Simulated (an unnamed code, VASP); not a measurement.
**Cross-check of Mo2N between VASP and the unnamed code**

Wanted: the spread between two codes on one cell, functional and k mesh. Of the first pair: The structure shown is the start of the unnamed-code relaxation below; VASP solves that cell, so the two are compared at the walk's first step.

Method: plane waves, with VASP 6.6.1 beside it; PBE, in the unnamed code.

### 1. Set-up

The cell holds 3 atoms: 1 N and 2 Mo. Cell: a = 2.941 Å, b = 2.837 Å, c = 28.600 Å, α = 90.0°, β = 90.0°, γ = 121.2°. Vacuum lies along c.

As a file:

```
N Mo
1.0
     2.94120    0.00000    0.00000
    -1.47060    2.42586    0.00000
     0.00000    0.00000   28.60000
N Mo
1 2
Cartesian
  0.0000 0.0000 10.0000
  0.0000 1.6463 11.3316
  1.4706 0.7795 8.6684
```

### 2. The unnamed code: relaxation, PBE

The unnamed code runs on its PAW soft_1 files.

The two programs are compared at the cell with which this relaxation starts, whose forces are those of its first step.

input.yaml reads:

```yaml
crystal:
  lattice:
    - [2.9412027142, 0.0, 0.0]
    - [-1.4706013571, 2.4258631126, 0.0]
    - [0.0, 0.0, 28.6]
  atoms:
    - { symbol: "N", position: [0.0, 0.0, 0.3496503497] }
    - { symbol: Mo, position: [0.3393308761, 0.6786617522, 0.3962103] }
    - { symbol: Mo, position: [0.6606691239, 0.3213382478, 0.3030903994] }
  periodic: [true, true, false]
kpoints:
  mp_grid: { grid: [18, 18, 1] }
hamiltonian:
  xc: pbe
  pseudopotentials: { kind: paw, paw: { folder: soft_1 } }
scf:
  occupations: { method: methfessel_paxton, width: 0.2 }
output:
  forces: true
  stress: true
  eigenvalues: true
relax:
  adjacent_minimum: "off"
  f_tol: 0.001
  max_steps: 60
```

Command:

```
dft run input.yaml --threads 4 --pin off --max-ram 16384MiB --backend cpu --events-out ev --progress --plain --runs-dir out
```

Numbers of over 12 decimals in the logs are rounded to 6 here.

The log of the run:

```text
Warning: output.stress: scf.convergence.dr2_threshold = 1e-9 eV (the default of a walk held to its f_tol) is looser than the 3e-10 eV advised for a printed stress (1e-10 eV for each atom of the cell: 3). What an SCF threshold leaves in a stress goes as its square root, and in the free energy as the threshold itself, and one threshold admits the most on a small cell: [figures from the program's tests cut] Every solve  [...]
Engine: dft, aarch64-unknown-linux-gnu
Pseudopotentials: kind: paw
Pseudopotential: N, paw, valence charge 5, recommended cutoff 420 eV (normal), soft_1/N.paw
Pseudopotential: Mo, paw, valence charge 14, recommended cutoff 420 eV (normal), soft_1/Mo.paw
Functional definition: PBE
  parameter kappa = 0.804
  parameter beta = 0.066725
  exchange = pbe_x(kappa = kappa, mu = beta*pi^2/3)
  correlation = pbe_c(beta = beta)
Crystal: 3 atoms, lattice volume = 204.060 Å³
Basis set: ecut = 420 eV, 3995 PW (Γ), exchange–correlation on 40×40×384 points (8 copies of the dense FFT grid, shifted against one another)
Bands: 21, of which v1, the nominal top of the filled ones, is band 17 counted from 1 (16 counted from 0)
Symmetry: 4 space group operations
Space group: C2/m (ITA 12), of the structure as read, at distance tolerance 5.9e-5 Å
k-points: 91 of 324
Non-local potential: N, projectors of the file, l = 0: 2, l = 1: 2, l = 2: 1
Non-local potential: Mo, projectors of the file, l = 0: 3, l = 1: 2, l = 2: 2, l = 3: 1
PAW form: soft (Blöchl's): semilocal exchange-correlation on the pseudo side does not see the compensation charge
PAW one-centre angular grid: N, 110 points (default); XC on 64 Gauss nodes
PAW one-centre angular grid: Mo, 590 points (default); XC on 64 Gauss nodes
Initial density: superposition of atomic densities (neutral atoms: chi_scale 0, normalization atom)
Initial wavefunctions: pseudopotential atomic-orbital guess
Functional: x = pbe(κ = 0.804, μ = 0.219515), c = pbe(β = 0.066725)
SCF iter   1: F=—  HF=-10297.629418 eV  |F-HF|=—  |Δ(HF+E_count)|=         —  Δρ=7.55e-2  dr2=1.62e1  ethr=3.10e-3  ⟨swp⟩=11.1  Hψ=15202  notcnv=0
preconditioner: auto → LDOS  [metal: Δε(μ)=0.034 eV  Ē_g=7.990 eV  σ=0.200 eV  W_gap=0.14  n_scr=18 (ndim 8)  ℏωp=10.7 eV  f_vac=0.737  D(μ)=1.62/eV (n_scr^D=10)  β→1.0]
SCF iter   2: F=—  HF=-10296.506728 eV  |F-HF|=—  |Δ(HF+E_count)|=    1.12e0  S|Δr|=    0.00e0  Δρ=7.55e-2  dr2=1.47e1  ethr=3.10e-3  ⟨swp⟩=5.4  Hψ=6848  notcnv=0  defer=14
SCF iter   3: F=—  HF=-10293.892718 eV  |F-HF|=—  |Δ(HF+E_count)|=    2.61e0  S|Δr|=    0.00e0  Δρ=9.18e-3  dr2=2.76e-1  ethr=3.10e-3  ⟨swp⟩=4.3  Hψ=5891  notcnv=0  defer=5
SCF iter   4: F=—  HF=-10293.851716 eV  |F-HF|=—  |Δ(HF+E_count)|=   4.10e-2  S|Δr|=    0.00e0  Δρ=2.26e-3  dr2=1.81e-2  ethr=8.35e-4  ⟨swp⟩=3.4  Hψ=4683  notcnv=0
SCF iter   5: F=—  HF=-10293.848312 eV  |F-HF|=—  |Δ(HF+E_count)|=   3.40e-3  S|Δr|=    0.00e0  Δρ=1.00e-3  dr2=2.40e-3  ethr=5.48e-5  ⟨swp⟩=3.9  Hψ=4663  notcnv=0
SCF iter   6: F=—  HF=-10293.848065 eV  |F-HF|=—  |Δ(HF+E_count)|=   2.47e-4  S|Δr|=    0.00e0  Δρ=2.01e-4  dr2=1.11e-4  ethr=7.28e-6  ⟨swp⟩=3.6  Hψ=4268  notcnv=0
SCF iter   7: F=—  HF=-10293.848129 eV  |F-HF|=—  |Δ(HF+E_count)|=   6.39e-5  S|Δr|=    0.00e0  Δρ=6.68e-5  dr2=1.41e-5  ethr=3.37e-7  ⟨swp⟩=3.5  Hψ=4364  notcnv=0
SCF iter   8: F=—  HF=-10293.848289 eV  |F-HF|=—  |Δ(HF+E_count)|=   1.60e-4  S|Δr|=    0.00e0  Δρ=1.89e-5  dr2=7.19e-7  ethr=4.26e-8  ⟨swp⟩=4.2  Hψ=4928  notcnv=0
SCF iter   9: F=-10293.848289 eV  HF=-10293.848289 eV  |F-HF|=7.74e-8  |Δ(HF+E_count)|=   4.04e-7  S|Δr|=    0.00e0  Δρ=4.53e-6  dr2=8.73e-8  ethr=3.03e-10  ⟨swp⟩=14.9  Hψ=14515  notcnv=0
SCF 1 converged in 9 iterations: F = -10293.848289 eV  dr2 = 8.73e-8
  greatest PAW one-centre occupation: 0.999 electrons in one spin orbital (limit 2), on the Mo atom at site 2 (counted from 0), in its partial waves of l = 0
relax step   1: F+E_penalty+E_count = -10293.84828934 eV  Δ(F+E_penalty+E_count) = +0.000e0 eV  max|allowed force component| = 1.446e-1 eV/Å  Δτ_max = 0.0000 Å  (9 SCF iters, dr2 threshold 1.00e-7 eV, accepted)
[...]
relax step   2: F+E_penalty+E_count = -10293.84993242 eV  Δ(F+E_penalty+E_count) = -1.643e-3 eV  max|allowed force component| = 2.839e-2 eV/Å  Δτ_max = 0.0090 Å  (4 SCF iters, dr2 threshold 1.31e-6 eV, accepted)
[...]
relax step   3: F+E_penalty+E_count = -10293.85004766 eV  Δ(F+E_penalty+E_count) = -1.152e-4 eV  max|allowed force component| = 6.604e-3 eV/Å  Δτ_max = 0.0032 Å  (4 SCF iters, dr2 threshold 5.04e-8 eV, accepted)
[...]
relax step   4: F+E_penalty+E_count = -10293.85005704 eV  Δ(F+E_penalty+E_count) = -9.377e-6 eV  max|allowed force component| = 3.786e-4 eV/Å  Δτ_max = 0.0013 Å  (5 SCF iters, dr2 threshold 2.73e-9 eV, accepted)
[...]
relax step   5: F+E_penalty+E_count = -10293.85005704 eV  Δ(F+E_penalty+E_count) = -1.019e-10 eV  max|allowed force component| = 3.820e-4 eV/Å  Δτ_max = 0.0000 Å  (2 SCF iters, accepted)
SCF converged after 2 iterations
Stability not checked: this state was not tested for a lower state beside it, because cold or Methfessel-Paxton smearing, or corrected tetrahedra, fill the levels in a way that the test cannot read (fill_not_monotonic; see scf.lower_state_search)
Free energy (F): -10293.850057 eV
Harris-Foulkes:  -10293.850057 eV  (|F-HF|=1.27e-9)
Internal energy: -10293.851427 eV  (E = F + TS)
E sigma→0 (E₀):  -10293.850400 eV
Entropy (-TS):   0.001370 eV (0.457 meV/atom)
Fermi energy:    -4.961741 eV
--- Per-component energies (eV) ---
  E_band       = -926.460616
  E_kinetic    = 969.147452
  E_local      = -79843.580968  (includes V_loc(G=0)·N_el)
  E_nonlocal   = 333.153708
  E_hartree    = 39232.137630
  E_xc         = -408.557011
  E_vxc        = -510.341871  (∫ρ·V_xc dr)
  E_paw        = -6551.524739  (= ΣΔE_a)
  E_vpaw       = -339.111154  (= ΣTr[D̂ρ^β])
  E_aug_tail   = 0.000998  (compensation charges beyond the density's cutoff)
  E_ewald      = 35975.371503
  E_smearing   = 0.001370  (= −TS)
  E_closure    = -0.000000  (closes the sum)
  Σ components = -10293.850057   (vs F -10293.850057, Δ=0.00e0)
--- Forces (eV/Å), atoms counted from 1 ---
  atom   1  N      0.00000000     0.00000000     0.00000000
  atom   2  Mo     0.00000000     0.00038204     0.00016990
  atom   3  Mo    -0.00000000    -0.00038204    -0.00016990
  max |Σ_I F_I| component: 4.13e-26 eV/Å
--- 2D stress c σ (N/m, compression-positive) ---
       -5.154846       0.000000       0.000000
        0.000000      -1.582913       0.000000
        0.000000       0.000000       0.000000
  P = ½ c Tr σ = -3.3689 N/m
--- Band table (eV; the first three rows and the last of 91) ---
  k-point 0: bands = [... 13 lower, -6.6712, -6.1025, -5.8031, -5.7615, -4.9678, -4.8628, -4.5403, -4.4049]
  k-point 1: bands = [... 13 lower, -6.5708, -6.1359, -5.9850, -5.8743, -5.0974, -4.9917, -4.3738, -4.1091]
  k-point 2: bands = [... 13 lower, -6.6383, -6.2751, -6.2578, -5.7732, -5.1046, -5.0458, -4.1962, -4.1441]
  k-point 90: bands = [... 13 lower, -6.7450, -6.5353, -6.0490, -4.7470, -3.8723, -3.2633, -2.9988, -2.0006]
--- Relaxed structure (5 steps of the walk, 5 accepted, 0 SCFs on fresh bases) ---
  F+E_penalty+E_count = -10293.85005704 eV   max|allowed force component| = 3.820e-4 eV/Å
  cell:  # Å, volume = 204.0597 Å³
    - [2.9412027142, 0.0, 0.0]
    - [-1.4706013571, 2.4258631126, 0.0]
    - [0.0, 0.0, 28.6]
  atoms:
    - { symbol: N, position: [0, 0.0, 0.349650] }
    - { symbol: Mo, position: [0.340725, 0.681451, 0.395847] }
    - { symbol: Mo, position: [0.659275, 0.318549, 0.303454] }
```

The job ended after 28 s (4 threads of Arm Neoverse V1, shared host; peak memory 0.62 GiB).

The column dr2 measures how far the density is from self-consistency, as an energy; F and HF (Harris–Foulkes) agree once it is small.

### 3. VASP: single point, PBE, start cell, pair 1

The same cell, functional, mesh and smearing now go to VASP, with its own data sets.

Lines of VASP's logs that name or quote its potential files are left out.

INCAR reads:

```
SYSTEM = Mo2N
PREC = Accurate
ENCUT = 520
EDIFF = 1E-06
NELM = 120
ISMEAR = 1
SIGMA = 0.2
LREAL = .FALSE.
ALGO = Normal
GGA = PE
NBANDS = 22
LASPH = .TRUE.
LORBIT = 11
LWAVE = .FALSE.
LCHARG = .FALSE.
ISIF = 2
LDIPOL = .TRUE.
IDIPOL = 3
DIPOL = 0.5 0.5 0.35
LVHAR = .TRUE.
GGA_COMPAT = .FALSE.
NELMDL = -8
KPAR = 2
```

POSCAR reads:

```
Mo2N
1.0
    2.9412027142      0.0000000000      0.0000000000
   -1.4706013571      2.4258631126      0.0000000000
    0.0000000000      0.0000000000     28.6000000000
N Mo
1 2
Direct
    0.0000000000      0.0000000000      0.3496503497
    0.3393309770      0.6786619539      0.3962103147
    0.6606690845      0.3213384119      0.3030903846
```

KPOINTS reads:

```
Automatic mesh
0
Gamma
18 18 1
0 0 0
```

Potentials, in the order of the species: N and Mo_sv (PBE family, release 64).

Command:

```
mpirun -np 2 vasp_std
```

The log of the run:

```text
[banner, memory and clock lines left out]
running    2 mpi-ranks, on    1 nodes
 distrk:  each k-point on    1 cores,    2 groups
 distr:  one band on    1 cores,    1 groups

 POSCAR found type information on POSCAR N Mo
 POSCAR found :  2 types and       3 ions
 LDA part: xc-table for (Slater+PW92), standard interpolation
 POSCAR, INCAR and KPOINTS ok, starting setup
 FFT: planning ... GRIDC
 FFT: planning ... GRID_SOFT
 FFT: planning ... GRID
 WAVECAR not read
 entering main loop
       N       E                     dE             d eps       ncg     rms          rms(c)
DAV:   1     0.275702625769E+03    0.27570E+03   -0.18858E+04  5508   0.119E+03
DAV:   2    -0.135583720488E+02   -0.28926E+03   -0.27986E+03  5184   0.334E+02
DAV:   3    -0.311282423907E+02   -0.17570E+02   -0.16816E+02  5048   0.721E+01
DAV:   4    -0.318207457433E+02   -0.69250E+00   -0.67189E+00  5086   0.125E+01
DAV:   5    -0.318426144768E+02   -0.21869E-01   -0.21842E-01  5092   0.184E+00
DAV:   6    -0.318434904611E+02   -0.87598E-03   -0.87569E-03  5394   0.285E-01
DAV:   7    -0.318435008513E+02   -0.10390E-04   -0.10390E-04  5114   0.304E-02
DAV:   8    -0.318435010664E+02   -0.21509E-06   -0.21487E-06  3940   0.425E-03    0.286E+01
DAV:   9    -0.285131773718E+02    0.33303E+01   -0.23404E+01  4490   0.320E+01    0.825E+00
DAV:  10    -0.281387738035E+02    0.37440E+00   -0.36867E+00  4586   0.117E+01    0.650E+00
DAV:  11    -0.279943544249E+02    0.14442E+00   -0.73895E-01  4752   0.619E+00    0.516E-01
DAV:  12    -0.279917033202E+02    0.26511E-02   -0.30924E-02  4606   0.144E+00    0.229E-01
DAV:  13    -0.279911066478E+02    0.59667E-03   -0.19772E-03  5414   0.338E-01    0.814E-02
DAV:  14    -0.279908636155E+02    0.24303E-03   -0.38325E-04  4898   0.125E-01    0.395E-02
[...]
DAV:  19    -0.279909937446E+02   -0.55598E-04   -0.65364E-06  3648   0.104E-02    0.275E-03
DAV:  20    -0.279910207940E+02   -0.27049E-04   -0.18987E-06  3108   0.522E-03    0.175E-03
DAV:  21    -0.279910312257E+02   -0.10432E-04   -0.25184E-07  2700   0.215E-03    0.889E-04
DAV:  22    -0.279910465487E+02   -0.15323E-04   -0.87763E-07  2814   0.237E-03    0.542E-04
DAV:  23    -0.279910518538E+02   -0.53051E-05   -0.16288E-07  2612   0.177E-03    0.310E-04
DAV:  24    -0.279910551518E+02   -0.32980E-05   -0.12668E-07  2610   0.777E-04    0.146E-04
DAV:  25    -0.279910564276E+02   -0.12757E-05   -0.53828E-08  2446   0.620E-04    0.176E-04
DAV:  26    -0.279910566548E+02   -0.22724E-06   -0.13201E-08  2086   0.423E-04
   1 F= -.27991057E+02 E0= -.27991528E+02  d E =0.141285E-02
```

Hardware: 2 MPI ranks of Intel Xeon Platinum 8375C at 2.90GHz (Ice Lake), shared host.

From OUTCAR (step 3):

```text
ion  position               nearest neighbor table
   1  0.000  0.000  0.350-   3 2.12   2 2.12   2 2.13   2 2.13   3 2.13   3 2.13
   2  0.339  0.679  0.396-   1 2.12   1 2.13   1 2.13   3 3.09   3 3.16   3 3.16
   3  0.661  0.321  0.303-   1 2.12   1 2.13   1 2.13   2 3.09   2 3.16   2 3.16

  LATTYP: Found a base centered orthorhombic cell.
 ALAT       =     2.9412027142
 B/A-ratio  =     1.6495721977
 C/A-ratio  =     9.7239132352

 Subroutine GETGRP returns: Found  4 space group operations
 (whereof  2 operations were pure point group operations)

The static configuration has the point symmetry C_1h.
 The point group associated with its full space group is C_2h.

 Found     91 irreducible k-points:

   k-points           NKPTS =     91   k-points in BZ     NKDIM =     91   number of bands    NBANDS=     22

   dimension x,y,z NGX =    24 NGY =   24 NGZ =  216
   dimension x,y,z NGXF=    48 NGYF=   48 NGZF=  432

   ENCUT  =  520.0 eV  38.22 Ry    6.18 a.u.   5.47  5.27 53.18*2*pi/ulx,y,z

   NELECT =      33.0000    total number of electrons

 k-points in reciprocal lattice and weights: Automatic mesh
   0.00000000  0.00000000  0.00000000       0.003
   0.05555556 -0.00000000  0.00000000       0.012
   0.11111111 -0.00000000  0.00000000       0.012
   0.16666667  0.00000000  0.00000000       0.012
   0.22222222  0.00000000  0.00000000       0.012
   0.27777778  0.00000000  0.00000000       0.012
   0.33333333  0.00000000  0.00000000       0.012
   0.38888889 -0.00000000  0.00000000       0.012
   0.44444444  0.00000000  0.00000000       0.012
[...]
0.11111111  0.44444444  0.00000000       0.006
   0.00000000  0.50000000  0.00000000       0.003

 dipolmoment           0.000000      0.000000     -0.000000 electrons x Angstroem

 average (electrostatic) potential at core
       1 -72.5486       2 -84.0217       3 -84.0217

 E-fermi :  -1.7429

 k-point     1 :       0.0000    0.0000    0.0000
  band No.  band energies     occupation
    ...
     14      -3.4241      2.00000
     15      -2.8596      2.00000
     16      -2.5787      2.00000
     17      -2.5274      2.00000
     18      -1.7825      1.32827
     19      -1.6281      0.18393
     20      -1.3034     -0.00802
     21      -1.1472     -0.00021
     22      -0.8659     -0.00000

 k-point     2 :       0.0556   -0.0000    0.0000
  band No.  band energies     occupation
    ...
     14      -3.5288      2.00000
     15      -2.7991      2.00000
     16      -2.6739      2.00000
     17      -2.5352      2.00000
     18      -1.9407      2.04796
     19      -1.6637      0.38494
     20      -1.3465     -0.01695
     21      -0.8854     -0.00000
     22      -0.5686     -0.00000

 k-point     3 :       0.1111   -0.0000    0.0000
  band No.  band energies     occupation
    ...
     14      -3.8185      2.00000
     15      -3.0088      2.00000
     16      -2.6839      2.00000
     17      -2.3856      2.00005
     18      -1.8839      1.92327
     19      -1.6389      0.23815
     20      -1.4686     -0.06553
     21      -0.6514     -0.00000
     22       0.1410     -0.00000

  Total       -2.5327058     -0.8862955     -0.2998083      0.0000000      0.0962031      0.0000000
  in kB      -19.8855704     -6.9587600     -2.3539483      0.0000000      0.7553402      0.0000000
  external PRESSURE =      -9.7327596 kB  Pullay stress =       0.0000000 kB

  energy-cutoff  :      520.00
  volume of cell :      204.06
      direct lattice vectors                 reciprocal lattice vectors
     2.941202714  0.000000000  0.000000000     0.339996966  0.206112207  0.000000000
    -1.470601357  2.425863113  0.000000000     0.000000000  0.412224414  0.000000000
     0.000000000  0.000000000 28.600000000     0.000000000  0.000000000  0.034965035

 POSITION                                       TOTAL-FORCE (eV/Angst)
 -----------------------------------------------------------------------------------
      0.00000      0.00000     10.00000         0.000000      0.000000      0.000000
      0.00000      1.64634     11.33162         0.000000      0.036293     -0.102240
      1.47060      0.77952      8.66838        -0.000000     -0.036293      0.102240
 -----------------------------------------------------------------------------------
    total drift:                                0.000606     -0.001477     -0.000020

  FREE ENERGIE OF THE ION-ELECTRON SYSTEM (eV)
  ---------------------------------------------------
  free  energy   TOTEN  =       -27.9910566548 eV

  energy  without entropy=      -27.9924695064  energy(sigma->0) =      -27.99152761

 vacuum level on the upper side and lower side of the slab         3.221         3.221

 total charge
# of ion       s       p       d       tot
------------------------------------------
    1        1.252   2.478   0.000   3.730
    2        2.292   6.185   3.883  12.360
    3        2.292   6.185   3.883  12.360
--------------------------------------------------
tot          5.836  14.848   7.766  28.450

[... 3 further parts left out ...]
```

This run has no spin polarisation, so a moment on Mo, if there is one, isn't seen. Its electron count is odd, so without a moment it is a metal by construction.

### 4. Differences

Known differences besides the potentials themselves: the unnamed code cuts the interaction across the vacuum, VASP repeats the sheet with a dipole correction (LDIPOL); the cutoff is 420 eV in the unnamed code and 520 eV in VASP. Total energies have different zeros and are not compared.

Forces (eV/Å; atoms numbered as in POSCAR):

| atom | unnamed code x, y, z | VASP x, y, z |
| --- | --- | --- |
| N1 | 0.000, 0.000, 0.000 | 0.000, 0.000, 0.000 |
| Mo2 | 0.000, 0.037, -0.145 | 0.000, 0.036, -0.102 |
| Mo3 | 0.000, -0.037, 0.145 | 0.000, -0.036, 0.102 |

The forces differ by 20 meV/Å r.m.s., which is 39.0 % of the r.m.s. force of 0.051 eV/Å (both taken over all components). Where the cell holds vacuum, a pressure given here is an average over it and none of the material.

### 5. The unnamed code: relaxation, PBE

This run makes the geometry at which the two programs are then compared.

The structure compared here is the end of the unnamed-code relaxation.

This is the run of step 2 again, met here at its other cell.

### 6. VASP: single point, PBE, relaxed atoms in a fixed cell, pair 2

The same cell, functional, mesh and smearing now go to VASP, with its own data sets.

INCAR is that of step 3.

POSCAR reads:

```
Mo2N
1.0
    2.9412027142      0.0000000000      0.0000000000
   -1.4706013571      2.4258631126      0.0000000000
    0.0000000000      0.0000000000     28.6000000000
N Mo
1 2
Direct
    0.0000000000      0.0000000000      0.3496503497
    0.3407252644      0.6814505289      0.3958471970
    0.6592747356      0.3185494711      0.3034535024
```

KPOINTS is that of step 3.

Command:

```
mpirun -np 2 vasp_std
```

The log of the run:

```text
[... set-up lines as in an earlier step ...]
 entering main loop
       N       E                     dE             d eps       ncg     rms          rms(c)
DAV:   1     0.276672184894E+03    0.27667E+03   -0.18859E+04  5508   0.119E+03
DAV:   2    -0.136300858062E+02   -0.29030E+03   -0.28107E+03  5210   0.334E+02
DAV:   3    -0.311406790097E+02   -0.17511E+02   -0.16739E+02  5058   0.721E+01
DAV:   4    -0.318234032657E+02   -0.68272E+00   -0.66234E+00  5046   0.125E+01
[...]
DAV:  24    -0.279919257701E+02   -0.33889E-05   -0.12819E-07  2620   0.723E-04    0.142E-04
DAV:  25    -0.279919270542E+02   -0.12841E-05   -0.54146E-08  2470   0.585E-04    0.167E-04
DAV:  26    -0.279919272850E+02   -0.23085E-06   -0.13074E-08  2104   0.386E-04
   1 F= -.27991927E+02 E0= -.27992395E+02  d E =0.140413E-02
```

From OUTCAR (step 6):

```text
  Total       -2.1748352     -0.5779591      0.0878577      0.0000000     -0.0012781      0.0000000
  in kB      -17.0757445     -4.5378532      0.6898156      0.0000000     -0.0100351      0.0000000
  external PRESSURE =      -6.9745940 kB  Pullay stress =       0.0000000 kB

 POSITION                                       TOTAL-FORCE (eV/Angst)
 -----------------------------------------------------------------------------------
      0.00000      0.00000     10.00000         0.000000      0.000000     -0.000000
     -0.00000      1.65311     11.32123        -0.000000     -0.000355      0.044033
      1.47060      0.77276      8.67877         0.000000      0.000355     -0.044033
 -----------------------------------------------------------------------------------
    total drift:                                0.000000     -0.000000     -0.000015

  FREE ENERGIE OF THE ION-ELECTRON SYSTEM (eV)
  ---------------------------------------------------
  free  energy   TOTEN  =       -27.9919272850 eV

  energy  without entropy=      -27.9933314153  energy(sigma->0) =      -27.99239533

[... 2 parts as in an earlier step ...]

[... 1 further part left out ...]
[key lines of the parts left out:]
E-fermi :  -1.7389
```

The run ends at a pressure of -0.70 GPa, with forces up to 0.044 eV/Å.

(Part 1 of 2 ends here.)

[Lines on the potential files, build, host, timing and source positions are cut from VASP's logs without a mark.]

[Logs are printed without paths, hosts, clocks, repeated set-up lines and the standing remarks that a program may print on its own settings, such as how far it seeks lower states.]

[Hosts, paths, dates, database ids (printed as entryN), source tags and the programs' standing remarks are cut or masked in the printed files.]

[VASP runs that did not converge can be left out without a line of their own.]
